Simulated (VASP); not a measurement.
Level of theory: revTPSS meta-GGA, VASP's PBE PAW potentials (set 64) (plane waves; VASP 6.6.1).

A VASP calculation is set up with these files.

**INCAR**
```
# general
SYSTEM   =  Mg2Si
PREC     =  Accurate
ENCUT    =  520
LREAL    =  .FALSE.
LASPH    =  .TRUE.

# electronic loop
EDIFF    =  1E-6
NELM     =  100
ALGO     =  Normal
LMIXTAU  =  .TRUE.

# smearing
ISMEAR   =  0
SIGMA    =  0.05

# functional
METAGGA  =  RTPSS

# ions
IBRION   =  2
NSW      =  60
ISIF     =  3
EDIFFG   =  -0.02

# output
LWAVE    =  .FALSE.
LCHARG   =  .FALSE.
```

File KPOINTS:
```
Automatic mesh
0
Gamma
6 6 6
0 0 0
```

File POSCAR:
```
Mg2Si
1.0
  0.0000000000   3.1606069700   3.1606069700
  3.1606069700   0.0000000000   3.1606069700
  3.1606069700   3.1606069700   0.0000000000
Mg Si
2 1
Cart
  1.5803034850   1.5803034850   1.5803034850
  4.7409104550   4.7409104550   4.7409104550
  3.1606069700   6.3212139400   3.1606069700
```

POTCAR, in this order: Mg Si (PBE.64 set). Program: vasp_std.

Output

**OUTCAR**
```
 ion  position               nearest neighbor table
   1  0.250  0.250  0.250-   3 2.74   3 2.74   3 2.74   3 2.74   2 3.16   2 3.16   2 3.16   2 3.16
                             2 3.16   2 3.16
   2  0.750  0.750  0.750-   3 2.74   3 2.74   3 2.74   3 2.74   1 3.16   1 3.16   1 3.16   1 3.16
                             1 3.16   1 3.16
   3  0.000  0.000  0.000-   2 2.74   2 2.74   2 2.74   1 2.74   2 2.74   1 2.74   1 2.74   1 2.74
  LATTYP: Found a face centered cubic cell.
 ALAT       =     6.3212139400
 Subroutine PRICEL returns:
 Original cell was already a primitive cell.
 Subroutine GETGRP returns: Found 48 space group operations
The static configuration has the point symmetry O_h .
The dynamic configuration has the point symmetry O_h .
 Subroutine INISYM returns: Found 48 space group operations
 Subroutine IBZKPT returns following result:
 Found     16 irreducible k-points:

 Following reciprocal coordinates:
            Coordinates               Weight
  0.000000  0.000000  0.000000      1.000000
  0.166667  0.000000  0.000000      8.000000
  0.333333  0.000000  0.000000      8.000000
  0.500000  0.000000  0.000000      4.000000
  0.166667  0.166667  0.000000      6.000000
  0.333333  0.166667  0.000000     24.000000
...
```

**OSZICAR**
```
       N       E                     dE             d eps       ncg     rms          rms(c)
DAV:   1     0.758935395305E+01    0.75894E+01   -0.31197E+03   256   0.826E+02
DAV:   2    -0.119859359202E+02   -0.19575E+02   -0.18302E+02   384   0.106E+02
DAV:   3    -0.125246641715E+02   -0.53873E+00   -0.53400E+00   376   0.193E+01
DAV:   4    -0.125302050852E+02   -0.55409E-02   -0.55409E-02   424   0.188E+00
DAV:   5    -0.125302225883E+02   -0.17503E-04   -0.17503E-04   376   0.924E-02    0.496E+00
DAV:   6    -0.133510266325E+02   -0.82080E+00   -0.38550E+00   256   0.288E+01    0.335E+00
DAV:   7    -0.130527746042E+02    0.29825E+00   -0.11292E+00   288   0.899E+00    0.592E-01
DAV:   8    -0.132802645210E+02   -0.22749E+00   -0.38096E-01   256   0.797E+00    0.610E-01
DAV:   9    -0.132909782704E+02   -0.10714E-01   -0.59396E-02   264   0.366E+00    0.319E-01
DAV:  10    -0.133057437758E+02   -0.14766E-01   -0.50284E-02   288   0.262E+00    0.150E-01
DAV:  11    -0.133145397272E+02   -0.87960E-02   -0.23274E-02   272   0.144E+00    0.119E-01
DAV:  12    -0.133137796093E+02    0.76012E-03   -0.23881E-03   264   0.513E-01    0.629E-02
DAV:  13    -0.133149102235E+02   -0.11306E-02   -0.14693E-03   312   0.334E-01    0.207E-02
DAV:  14    -0.133149371593E+02   -0.26936E-04   -0.14751E-04   328   0.125E-01    0.158E-02
DAV:  15    -0.133149409183E+02   -0.37590E-05   -0.43872E-06   344   0.255E-02    0.175E-02
DAV:  16    -0.133149353209E+02    0.55974E-05   -0.64765E-06   296   0.253E-02    0.436E-03
DAV:  17    -0.133149411178E+02   -0.57968E-05   -0.95770E-06   256   0.417E-02    0.212E-03
DAV:  18    -0.133149414095E+02   -0.29176E-06   -0.16835E-07   184   0.503E-03
   1 F= -.13314941E+02 E0= -.13314697E+02  d E =-.133149E+02
       N       E                     dE             d eps       ncg     rms          rms(c)
DAV:   1    -0.133158440519E+02   -0.90293E-03   -0.13132E-02   288   0.664E-01    0.117E-01
DAV:   2    -0.133158233472E+02    0.20705E-04   -0.54889E-04   288   0.144E-01    0.603E-02
DAV:   3    -0.133157360267E+02    0.87321E-04   -0.93585E-04   272   0.134E-01    0.271E-02
DAV:   4    -0.133157299904E+02    0.60363E-05   -0.42105E-05   272   0.413E-02    0.225E-02
DAV:   5    -0.133157271473E+02    0.28431E-05   -0.11060E-06   192   0.108E-02    0.169E-02
DAV:   6    -0.133157203136E+02    0.68338E-05   -0.71674E-06   280   0.185E-02    0.467E-03
DAV:   7    -0.133157204198E+02   -0.10627E-06   -0.36853E-06   256   0.224E-02
   2 F= -.13315720E+02 E0= -.13315512E+02  d E =-.779010E-03
```

File OUTCAR:
```
------------------------ aborting loop because EDIFF is reached ----------------------------------------
  FORCE on cell =-STRESS in cart. coord.  units (eV):
  Direction    XX          YY          ZZ          XY          YZ          ZX
  --------------------------------------------------------------------------------------
  Total       -0.0131044     -0.0131044     -0.0131044      0.0000000     -0.0000000     -0.0000000
  in kB       -0.3294709     -0.3294709     -0.3294709      0.0000000     -0.0000000     -0.0000000
  external PRESSURE =      -0.3294709 kB  Pullay stress =       0.0000000 kB
  volume of cell :       63.73
      direct lattice vectors                 reciprocal lattice vectors
     0.000000000  3.170250728  3.170250728    -0.157716232  0.157716232  0.157716232
     3.170250728 -0.000000000  3.170250728     0.157716232 -0.157716232  0.157716232
     3.170250728  3.170250728  0.000000000     0.157716232  0.157716232 -0.157716232
 POSITION                                       TOTAL-FORCE (eV/Angst)
 -----------------------------------------------------------------------------------
      1.58513      1.58513      1.58513        -0.000000     -0.000000     -0.000000
      4.75538      4.75538      4.75538         0.000000      0.000000      0.000000
      6.34050      6.34050      6.34050        -0.000000     -0.000000     -0.000000
 -----------------------------------------------------------------------------------
    total drift:                                0.000000      0.000000      0.000000
  FREE ENERGIE OF THE ION-ELECTRON SYSTEM (eV)
  ---------------------------------------------------
  free  energy   TOTEN  =       -13.3157204198 eV

  energy  without entropy=      -13.3153044176  energy(sigma->0) =      -13.31551242

 reached required accuracy - stopping structural energy minimisation
```
(Selected blocks of OUTCAR.)

### CONTCAR
```
Mg2Si
   1.00000000000000
     0.0000000000000000    3.1702507276617324    3.1702507276617324
     3.1702507276617324   -0.0000000000000000    3.1702507276617324
     3.1702507276617324    3.1702507276617324    0.0000000000000000
  Mg              Si
     2     1
Direct
     0.2500000000000000    0.2500000000000000    0.2500000000000000
     0.7500000000000000    0.7500000000000000    0.7500000000000000
     1.0000000000000000    1.0000000000000000    1.0000000000000000
```

The compound is Mg2Si in the antifluorite structure. This run relaxes it. Symmetry was kept, so distortions that lower it aren't found. The start is the result of an earlier pass.
